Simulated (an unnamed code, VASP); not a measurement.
## SnSe: VASP beside the unnamed code

Aim: how closely do two programs agree when they are given the same cell, functional and k mesh? The cell is generated by rule, not measured, and may not be a known phase. The cell is taken from a series of runs on this material, whose earlier steps may have relaxed, scaled, displaced or heated it; both programs get it as it stands.

Main program and level: unnamed code; plane waves, with VASP 6.6.1 beside it; PBEsol.

The structure was built from a prototype and need not be the compound's stable phase.

### 1. The starting structure

It takes space group F-43m (No. 216, cubic). The conventional cell has a = 6.659 Å, b = 6.659 Å, c = 6.659 Å, α = 90.00°, β = 90.00°, γ = 90.00°. Sn has 4 Se at 2.88 Å nearest. Nearest to Se lie 4 Sn at 2.88 Å. Farther neighbours and most contacts between anions are not listed.

### 2. VASP: zone-centre phonons, PBEsol

Second derivatives magnify differences that forces hide, and they need a tight electronic threshold.

Lines of VASP's logs that name or quote its potential files are left out.

The input, INCAR:

```
SYSTEM = SnSe
PREC = Accurate
ENCUT = 500
EDIFF = 1E-08
NELM = 120
ISMEAR = 1
SIGMA = 0.15
LREAL = .FALSE.
ALGO = Normal
GGA = PS
NBANDS = 16
LORBIT = 11
LWAVE = .FALSE.
LCHARG = .FALSE.
ISIF = 2
IBRION = 8
LASPH = .TRUE.
GGA_COMPAT = .FALSE.
KPAR = 2
```

The input, POSCAR:

```
SnSe
1.0
    0.0000000000      3.3296317145      3.3296317145
    3.3296317145      0.0000000000      3.3296317145
    3.3296317145      3.3296317145      0.0000000000
Sn Se
1 1
Direct
    0.0000000000      0.0000000000      0.0000000000
    0.2500000000      0.2500000000      0.2500000000
```

The input, KPOINTS:

```
Automatic mesh
0
Gamma
12 12 12
0 0 0
```

Potentials, in the order of the species: Sn_d and Se (PBE family, release 64).

The run is started by

```console
> mpirun -np 2 vasp_std
```

Numbers of over 12 decimals in the logs are rounded to 6 here.

What it wrote:

```text
[banner, memory and clock lines left out]
running    2 mpi-ranks, on    1 nodes
 distrk:  each k-point on    1 cores,    2 groups
 distr:  one band on    1 cores,    1 groups

 POSCAR found type information on POSCAR SnSe
 POSCAR found :  2 types and       2 ions
|                                                                             |
|               ----> ADVICE to this user running VASP <----                  |
|                                                                             |
|     You enforced a specific xc type in the INCAR file but a different       |
|     [... a line on the potential file left out ...]
|     I HOPE YOU KNOW WHAT YOU ARE DOING!                                     |
|                                                                             |

 LDA part: xc-table for (Slater+PW92), standard interpolation
 POSCAR, INCAR and KPOINTS ok, starting setup
 FFT: planning ... GRIDC
 FFT: planning ... GRID_SOFT
 FFT: planning ... GRID
 WAVECAR not read
 entering main loop
       N       E                     dE             d eps       ncg     rms          rms(c)
DAV:   1     0.129848223739E+03    0.12985E+03   -0.95985E+03  2320   0.135E+03
DAV:   2     0.390127543128E+01   -0.12595E+03   -0.12307E+03  2544   0.340E+02
DAV:   3    -0.829024836033E+01   -0.12192E+02   -0.12118E+02  2904   0.960E+01
DAV:   4    -0.860373085861E+01   -0.31348E+00   -0.31343E+00  2792   0.176E+01
DAV:   5    -0.861488756720E+01   -0.11157E-01   -0.11157E-01  3472   0.301E+00    0.343E+00
DAV:   6    -0.832415297892E+01    0.29073E+00   -0.81837E-01  3328   0.487E+00    0.213E+00
DAV:   7    -0.831816721039E+01    0.59858E-02   -0.92208E-02  2664   0.132E+00    0.103E+00
DAV:   8    -0.831786487659E+01    0.30233E-03   -0.10933E-02  2888   0.903E-01    0.124E-01
DAV:   9    -0.831778705203E+01    0.77825E-04   -0.32932E-03  3000   0.373E-01    0.775E-02
DAV:  10    -0.831801072676E+01   -0.22367E-03   -0.46095E-04  2744   0.120E-01    0.201E-02
DAV:  11    -0.831805940841E+01   -0.48682E-04   -0.75248E-05  2904   0.447E-02    0.671E-03
DAV:  12    -0.831806406135E+01   -0.46529E-05   -0.12366E-05  2848   0.348E-02    0.328E-03
DAV:  13    -0.831806445740E+01   -0.39605E-06   -0.29002E-06  2928   0.795E-03    0.252E-03
DAV:  14    -0.831806455774E+01   -0.10034E-06   -0.76986E-07  2584   0.536E-03    0.412E-04
DAV:  15    -0.831806457031E+01   -0.12566E-07   -0.36774E-08  3368   0.123E-03    0.165E-04
DAV:  16    -0.831806457497E+01   -0.46689E-08   -0.25730E-09  2008   0.347E-04
   1 F= -.83180646E+01 E0= -.83181386E+01  d E =0.222145E-03
 Linear response reoptimize wavefunctions to high precision
DAV:   1    -0.831806457305E+01    0.19254E-08   -0.10391E-09  1896   0.240E-04
DAV:   2    -0.831806457303E+01    0.16371E-10   -0.13824E-10  1280   0.919E-05
 Linear response DOF=           2
 Linear response progress:
  Degree of freedom:   1/  2
       N       E                     dE             d eps       ncg     rms          rms(c)
RMM:   1    -0.216001283387E+00   -0.21600E+00    0.33805E-01 10720   0.108E+01
RMM:   2    -0.221255665677E+00   -0.52544E-02   -0.15217E-02 16207   0.958E-01    0.524E-02
RMM:   3    -0.221260666764E+00   -0.50011E-05   -0.13003E-03 17605   0.272E-01    0.213E-02
RMM:   4    -0.221116644129E+00    0.14402E-03   -0.11688E-04 17782   0.791E-02    0.111E-02
RMM:   5    -0.221092032999E+00    0.24611E-04   -0.19326E-05 17481   0.249E-02    0.539E-03
RMM:   6    -0.221085561378E+00    0.64716E-05   -0.43705E-06 17026   0.928E-03    0.105E-03
RMM:   7    -0.221091393130E+00   -0.58318E-05   -0.21644E-06 17992   0.316E-03    0.385E-04
RMM:   8    -0.221091267819E+00    0.12531E-06   -0.10985E-06 17876   0.120E-03    0.645E-05
RMM:   9    -0.221091175786E+00    0.92033E-07   -0.52709E-07 18617   0.444E-04    0.169E-05
RMM:  10    -0.221091348900E+00   -0.17311E-06   -0.34278E-07 18883   0.187E-04    0.693E-06
RMM:  11    -0.221091355099E+00   -0.61982E-08   -0.40859E-08 18992   0.930E-05    0.250E-06
 first order change of Fermi-energy   0.20510E-04
 force on displaced ion       1 direction 1 :  -2.423   0.000   0.000
 Linear response progress:
  Degree of freedom:   2/  2
       N       E                     dE             d eps       ncg     rms          rms(c)
RMM:   1    -0.870092730965E-01   -0.87009E-01    0.84813E-02 19175   0.134E+00
RMM:   2    -0.856260878212E-01    0.13832E-02   -0.20347E-03 15073   0.247E-01    0.558E-02
RMM:   3    -0.858333731592E-01   -0.20729E-03   -0.14270E-04 17343   0.747E-02    0.270E-02
RMM:   4    -0.860663785766E-01   -0.23301E-03   -0.42064E-05 16999   0.420E-02    0.596E-03
RMM:   5    -0.860718021054E-01   -0.54235E-05   -0.13505E-06 17626   0.123E-02    0.311E-03
RMM:   6    -0.860639001521E-01    0.79020E-05   -0.18515E-07 17579   0.304E-03    0.168E-03
RMM:   7    -0.860632047590E-01    0.69539E-06   -0.11792E-07 16783   0.127E-03    0.252E-04
RMM:   8    -0.860626579196E-01    0.54684E-06   -0.16968E-08 17890   0.370E-04    0.677E-05
RMM:   9    -0.860624642198E-01    0.19370E-06   -0.26871E-09 17476   0.156E-04    0.292E-05
RMM:  10    -0.860624453452E-01    0.18875E-07   -0.30530E-08 18396   0.531E-05    0.179E-05
RMM:  11    -0.860625300295E-01   -0.84684E-07   -0.25290E-08 17720   0.235E-05    0.228E-06
RMM:  12    -0.860625256247E-01    0.44048E-08    0.48332E-09 17796   0.128E-05    0.108E-06
 first order change of Fermi-energy   0.25137E-04
 force on displaced ion       2 direction 1 :  -2.389   0.000   0.000
 Linear response finished
```

From OUTCAR (step 2):

```text
ion  position               nearest neighbor table
   1  0.000  0.000  0.000-   2 2.88   2 2.88   2 2.88   2 2.88
   2  0.250  0.250  0.250-   1 2.88   1 2.88   1 2.88   1 2.88

  LATTYP: Found a face centered cubic cell.
 ALAT       =     6.6592634290

 Subroutine GETGRP returns: Found 24 space group operations
 (whereof 24 operations were pure point group operations)

The static configuration has the point symmetry T_d .

 Found     72 irreducible k-points:

   k-points           NKPTS =     72   k-points in BZ     NKDIM =     72   number of bands    NBANDS=     16

   dimension x,y,z NGX =    36 NGY =   36 NGZ =   36
   dimension x,y,z NGXF=    72 NGYF=   72 NGZF=   72

   ENCUT  =  500.0 eV  36.75 Ry    6.06 a.u.   8.59  8.59  8.59*2*pi/ulx,y,z

   NELECT =      20.0000    total number of electrons

 k-points in reciprocal lattice and weights: Automatic mesh
   0.00000000  0.00000000  0.00000000       0.001
   0.08333333  0.00000000  0.00000000       0.005
   0.16666667  0.00000000  0.00000000       0.005
   0.25000000  0.00000000  0.00000000       0.005
   0.33333333  0.00000000  0.00000000       0.005
   0.41666667  0.00000000  0.00000000       0.005
   0.50000000  0.00000000  0.00000000       0.002
   0.08333333  0.08333333  0.00000000       0.003
   0.16666667  0.08333333  0.00000000       0.014
[...]
-0.33333333  0.50000000  0.16666667       0.007
  -0.25000000  0.50000000  0.25000000       0.003

 average (electrostatic) potential at core
       1-103.9772       2 -55.0992

  Total        0.0051497      0.0051497      0.0051497     -0.0000000     -0.0000000      0.0000000
  in kB        0.1117565      0.1117565      0.1117565     -0.0000000     -0.0000000      0.0000000
  external PRESSURE =       0.1117565 kB  Pullay stress =       0.0000000 kB

  energy-cutoff  :      500.00
  volume of cell :       73.83
      direct lattice vectors                 reciprocal lattice vectors
     0.000000000  3.329631715  3.329631715    -0.150166758  0.150166758  0.150166758
     3.329631715  0.000000000  3.329631715     0.150166758 -0.150166758  0.150166758
     3.329631715  3.329631715  0.000000000     0.150166758  0.150166758 -0.150166758

 POSITION                                       TOTAL-FORCE (eV/Angst)
 -----------------------------------------------------------------------------------
      0.00000      0.00000      0.00000         0.000000      0.000000      0.000000
      1.66482      1.66482      1.66482        -0.000000     -0.000000     -0.000000
 -----------------------------------------------------------------------------------
    total drift:                               -0.000000     -0.000000     -0.000000

 Eigenvectors and eigenvalues of the dynamical matrix
 ----------------------------------------------------

   1 f  =    3.518919 THz    22.110023 2PiTHz  117.378518 cm-1    14.553075 meV
             X         Y         Z           dx          dy          dz
      0.000000  0.000000  0.000000    -0.634659    0.000000   -0.000000
      1.664816  1.664816  1.664816     0.772793   -0.000000    0.000000

   2 f  =    3.518919 THz    22.110023 2PiTHz  117.378518 cm-1    14.553075 meV
             X         Y         Z           dx          dy          dz
      0.000000  0.000000  0.000000     0.000000    0.634659   -0.000000
      1.664816  1.664816  1.664816    -0.000000   -0.772793    0.000000

   3 f  =    3.518919 THz    22.110023 2PiTHz  117.378518 cm-1    14.553075 meV
             X         Y         Z           dx          dy          dz
      0.000000  0.000000  0.000000     0.000000    0.000000   -0.634659
      1.664816  1.664816  1.664816     0.000000    0.000000    0.772793

   4 f/i=    0.011983 THz     0.075292 2PiTHz    0.399713 cm-1     0.049558 meV
             X         Y         Z           dx          dy          dz
      0.000000  0.000000  0.000000    -0.623704   -0.424817    0.166529
      1.664816  1.664816  1.664816    -0.512219   -0.348883    0.136763

   5 f/i=    0.011983 THz     0.075292 2PiTHz    0.399713 cm-1     0.049558 meV
             X         Y         Z           dx          dy          dz
      0.000000  0.000000  0.000000    -0.414766    0.410281   -0.506801
      1.664816  1.664816  1.664816    -0.340628    0.336945   -0.416212

   6 f/i=    0.011983 THz     0.075292 2PiTHz    0.399713 cm-1     0.049558 meV
             X         Y         Z           dx          dy          dz
      0.000000  0.000000  0.000000    -0.190185    0.498406    0.559133
      1.664816  1.664816  1.664816    -0.156190    0.409318    0.459190

 ELASTIC MODULI CONTR FROM IONIC RELAXATION (kBar)
 Direction    XX          YY          ZZ          XY          YZ          ZX
 --------------------------------------------------------------------------------
 XX          -0.0000      0.0000     -0.0000      0.0000      0.0000      0.0000
 YY           0.0000     -0.0000      0.0000     -0.0000     -0.0000     -0.0000
 ZZ          -0.0000      0.0000     -0.0000      0.0000     -0.0000      0.0000
 XY           0.0000     -0.0000      0.0000   -164.0458      0.0000      0.0000
 YZ           0.0000     -0.0000     -0.0000      0.0000   -164.0458      0.0000
 ZX           0.0000     -0.0000      0.0000      0.0000      0.0000   -164.0458
 --------------------------------------------------------------------------------
```

Energies printed during the response cycles are not total energies of the cell. The PAW data sets were made with PBE, which is usual practice but a small mismatch for other functionals.

(Part 1 of 2 ends here.)

[Lines on the potential files, build, host, timing and source positions are cut from VASP's logs without a mark.]

[Logs are printed without paths, hosts, clocks, repeated set-up lines and the standing remarks that a program may print on its own settings, such as how far it seeks lower states.]

[Hosts, paths, dates, database ids (printed as entryN), source tags and the programs' standing remarks are cut or masked in the printed files.]

[VASP runs that did not converge can be left out without a line of their own.]
